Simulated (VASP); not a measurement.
# CsNdBr4 (F-43m) in VASP: notebook, part 2 of 2

VASP 6.6.1.

**4. Relaxation of cell and atoms, PBE**

This run uses another cell than the first one, of 34.89 Å³/atom.

INCAR reads:

```
SYSTEM = CsNdBr4
ALGO     = Normal         ! electronic algorithm
EDIFF    = 1E-7           ! SCF threshold, eV
EDIFFG   = -0.04          ! ionic threshold
ENCUT    = 600            ! plane-wave cutoff, eV
GGA      = PE             ! functional
GGA_COMPAT= .False.      
IBRION   = 2              ! ionic algorithm
ISIF     = 3              ! what is computed and relaxed
ISMEAR   = 0              ! smearing method
LASPH    = .True.         ! aspherical terms in the spheres
LCHARG   = .False.        ! write CHGCAR
LMAXMIX  = 6              ! l up to which the mixer works
LREAL    = .False.        ! projectors in reciprocal space
LWAVE    = .False.        ! write WAVECAR
NELM     = 200            ! most SCF steps
NELMIN   = 4            
NSW      = 90             ! ionic steps
PREC     = Accurate       ! precision mode
SIGMA    = 0.1            ! smearing width, eV
```

KPOINTS reads:

```
k-points
0
Gamma
  4 4 4
  0 0 0
```

POSCAR reads:

```
CsNdBr4
1.0
    0.0000000000      4.7128269900      4.7128269900
    4.7128269900      0.0000000000      4.7128269900
    4.7128269900      4.7128269900      0.0000000000
Cs Nd Br
1 1 4
Direct
    0.2500000000      0.2500000000      0.2500000000
    0.7500000000      0.7500000000      0.7500000000
    0.9046203500      0.9046203500      0.9046203500
    0.9046203500      0.9046203500      0.2861389600
    0.9046203500      0.2861389600      0.9046203500
    0.2861389600      0.9046203500      0.9046203500
```

Potentials or basis: VASP PAW PBE potentials, release 64 (Cs_sv, Nd, Br).

Command:

```sh
cat potpaw_PBE.64/Cs_sv/POTCAR potpaw_PBE.64/Nd/POTCAR potpaw_PBE.64/Br/POTCAR > POTCAR
mpirun -np 1 vasp_std > vasp.out
```

OUTCAR:

```text
SYSTEM = CsNdBr4
   EDIFF = 1E-7
   EDIFFG = -0.04
   ENCUT = 600
   GGA = PE
   IBRION = 2
   ISIF = 3
   ISMEAR = 0
   LASPH = .True.
   LREAL = .False.
   NELM = 200
   NELMIN = 4
   NSW = 90
   PREC = Accurate

 ion  position               nearest neighbor table
   1  0.250  0.250  0.250-
   2  0.750  0.750  0.750-   4 2.52   5 2.52   6 2.52   3 2.52
   3  0.905  0.905  0.905-   2 2.52   4 2.54   5 2.54   6 2.54
   4  0.905  0.905  0.286-   2 2.52   3 2.54   5 2.54   6 2.54
   5  0.905  0.286  0.905-   2 2.52   3 2.54   4 2.54   6 2.54
   6  0.286  0.905  0.905-   2 2.52   3 2.54   4 2.54   5 2.54

  LATTYP: Found a face centered cubic cell.
 ALAT       =     9.4256539800

  Lattice vectors:

 A1 = (   0.0000000000,   4.7128269900,   4.7128269900)
 A2 = (   4.7128269900,   0.0000000000,   4.7128269900)
 A3 = (   4.7128269900,   4.7128269900,   0.0000000000)

Analysis of symmetry for initial positions (statically):
=====================================================================
 Subroutine PRICEL returns:
 Original cell was already a primitive cell.

 Routine SETGRP: Setting up the symmetry group for a
 face centered cubic supercell.

 Subroutine GETGRP returns: Found 24 space group operations
 (whereof 24 operations were pure point group operations)
 out of a pool of 48 trial point group operations.

The static configuration has the point symmetry T_d .

Analysis of symmetry for dynamics (positions and initial velocities):
=====================================================================
 Subroutine PRICEL returns:
 Original cell was already a primitive cell.

 Routine SETGRP: Setting up the symmetry group for a
 face centered cubic supercell.

 Subroutine GETGRP returns: Found 24 space group operations
 (whereof 24 operations were pure point group operations)
 out of a pool of 48 trial point group operations.

The dynamic configuration has the point symmetry T_d .

 Subroutine INISYM returns: Found 24 space group operations
 (whereof 24 operations are pure point group operations),
 and found     1 'primitive' translations

----------------------------------------------------------------------------------------

[... 103 lines left out ...]
     AMIX_MAG =   1.60;   BMIX_MAG =  1.00
  volume/ion in A,a.u.               =      34.89       235.46
  Fermi-wavevector in a.u.,A,eV,Ry     =   1.022445  1.932141 14.223453  1.045394
  Thomas-Fermi vector in A             =   2.156125
   LORBIT       =      0    0 simple, 1 ext, 2 COOP (PROOUT), +10 PAW based schemes
   GGA     = PE    functional components
   LHFCALC =     F    Hartree Fock is set to
   AEXX    =    0.0000 exact exchange contribution
   IVDW    =     0    specifies the selected vdW correction
   LEPSILON=     F    determine dielectric tensor
   LRPA    =     F    only Hartree local field effects (RPA)
 conjugate gradient relaxation of ions
 non-spin polarized calculation
 Gauss-broadening in eV      SIGMA  =   0.10
  energy-cutoff  :      600.00
  volume of cell :      209.35
 maximum number of plane-waves:      7046
 NGX is ok and might be reduce to    54
   NGX = 27   NGY = 27   NGZ = 27

--------------------------------------- Ionic step        1  -------------------------------------------

 number of electron      51.0000005 magnetization

 Free energy of the ion-electron system (eV)
  ---------------------------------------------------
  ext. energy  EPLUGINS =         0.00000000
  ---------------------------------------------------
  free energy    TOTEN  =       -13.52411846 eV

  energy without entropy =      -13.33954313  energy(sigma->0) =      -13.43183080

 E-fermi :   3.2740     XC(G=0):  -7.8853

 val. band max:        3.2654812494   @ k =   0.5000   0.5000   0.0000
 cond. band min:       3.2804815032   @ k =   0.5000   0.5000   0.0000
 fundamental gap:      0.0150002538
 Fermi energy:         3.2739595357

 k-point     1 :       0.0000    0.0000    0.0000
  band No.  band energies     occupation
      1     -33.7637      2.00000
      2     -19.5674      2.00000
      3     -15.8572      2.00000
      4     -15.8572      2.00000
      5     -15.8572      2.00000
      6     -15.6447      2.00000
[... 366 lines left out ...]
  FREE ENERGIE OF THE ION-ELECTRON SYSTEM (eV)
  ---------------------------------------------------
  free  energy   TOTEN  =       -21.7590008273 eV

  energy  without entropy=      -21.5490163155  energy(sigma->0) =      -21.65400857

[... ionic steps 4 to 8 ...]

--------------------------------------- Ionic step        9  -------------------------------------------

 number of electron      51.0000031 magnetization

------------------------ aborting loop because EDIFF is reached ----------------------------------------
[... 75 lines left out ...]
--------------------------------------- Ionic step       11  -------------------------------------------

 number of electron      51.0000029 magnetization

 Free energy of the ion-electron system (eV)
  ---------------------------------------------------
  ext. energy  EPLUGINS =         0.00000000
  ---------------------------------------------------
  free energy    TOTEN  =       -21.76841609 eV

  energy without entropy =      -21.55803574  energy(sigma->0) =      -21.66322591

 E-fermi :  -0.8800     XC(G=0):  -5.4752

 val. band max:       -0.8813295132   @ k =   0.5000   0.0000   0.0000
 cond. band min:      -0.8785907194   @ k =   0.5000   0.2500   0.0000
 fundamental gap:      0.0027387937
 Fermi energy:        -0.8800277235

 k-point     1 :       0.0000    0.0000    0.0000
  band No.  band energies     occupation
      1     -37.9254      2.00000
      2     -23.7012      2.00000
      3     -19.4092      2.00000
      4     -19.4092      2.00000
      5     -19.4092      2.00000
      6     -15.3754      2.00000
[... 286 lines left out ...]
  FREE ENERGIE OF THE ION-ELECTRON SYSTEM (eV)
  ---------------------------------------------------
  free  energy   TOTEN  =       -21.7684160880 eV

  energy  without entropy=      -21.5580357386  energy(sigma->0) =      -21.66322591

 reached required accuracy - stopping structural energy minimisation
```

CONTCAR:

```text
CsNdBr4
   1.00000000000000
    -0.0000000000000000    5.8580044234449273    5.8580044234449273
     5.8580044234449273    0.0000000000000000    5.8580044234449273
     5.8580044234449273    5.8580044234449273    0.0000000000000000
  Cs              Nd              Br
     1     1     4
Direct
     0.2500000000000000    0.2500000000000000    0.2500000000000000
     0.7500000000000000    0.7500000000000000    0.7500000000000000
     0.8839206566692580    0.8839206566692580    0.8839206566692580
     0.8839206566692580    0.8839206566692580    0.3482380399922339
     0.8839206566692580    0.3482380399922338    0.8839206566692580
     0.3482380399922339    0.8839206566692580    0.8839206566692580

  0.00000000E+00  0.00000000E+00  0.00000000E+00
  0.00000000E+00  0.00000000E+00  0.00000000E+00
  0.00000000E+00  0.00000000E+00  0.00000000E+00
  0.00000000E+00  0.00000000E+00  0.00000000E+00
  0.00000000E+00  0.00000000E+00  0.00000000E+00
  0.00000000E+00  0.00000000E+00  0.00000000E+00
```

It took 11 min on 1 thread of Intel Xeon 6975P-C (Granite Rapids), shared host; peak memory 0.49 GiB.

What came out:

```yaml
Free_energy: -21.7684 eV
Relaxed_volume: 67.01 Å³/atom
Relaxed_cell: a = 8.284 Å, b = 8.284 Å, c = 8.284 Å, α = 60.00°, β = 60.00°, γ = 60.00°
Space_group_after_relaxing_to_0.1_Å: F-43m (No. 216)
Energy_gained_by_relaxing: 1374.0 meV/atom
Ionic_steps: 11
Pressure_after_relaxing: 0.0 GPa
Band_gap_on_the_k_mesh: zero (an odd number of electrons rules out a gap without spin polarisation)
```

The path:
| step | energy change (eV) | largest force (eV/Å) | pressure (GPa) | volume (Å³) |
| --- | --- | --- | --- | --- |
| 1 | 0.0000 | 6.5694 | 21.24 | 209.35 |
| 2 | -8.2302 | 0.0803 | 0.33 | 383.12 |
| 3 | -8.2349 | 0.0709 | 0.27 | 386.47 |
| 4 | -8.2382 | 0.0547 | 0.09 | 389.32 |
| 5 | -8.2382 | 0.0532 | 0.09 | 389.29 |
| 6 | -8.2397 | 0.0520 | 0.07 | 391.04 |
| 7 | -8.2428 | 0.0494 | 0.00 | 396.34 |
| 8 | -8.2429 | 0.0487 | -0.10 | 407.08 |
| 9 | -8.2438 | 0.0479 | -0.06 | 402.12 |
| 10 | -8.2438 | 0.0479 | 0.05 | 401.98 |
| 11 | -8.2443 | 0.0003 | 0.00 | 402.05 |

Final structure:
```
Cs Nd Br
1.0
     0.00000    5.85800    5.85800
     5.85800    0.00000    5.85800
     5.85800    5.85800    0.00000
Cs Nd Br
1 1 4
Direct
  0.25000 0.25000 0.25000
  0.75000 0.75000 0.75000
  0.88392 0.88392 0.88392
  0.88392 0.88392 0.34824
  0.88392 0.34824 0.88392
  0.34824 0.88392 0.88392
```

Caveat: the volume moved by over 15 % at a fixed basis, so the end points are rough; spin-orbit coupling is left out, which moves the levels of the heavy elements; an odd number of electrons without spin polarisation forces a metal; a magnetic or distorted state may lie lower; the run has no spin polarisation; semilocal functionals describe open f shells poorly, which spoils levels, moments and volumes. Spin polarisation is off, so any magnetic state and its effect on volume and gap are missing.
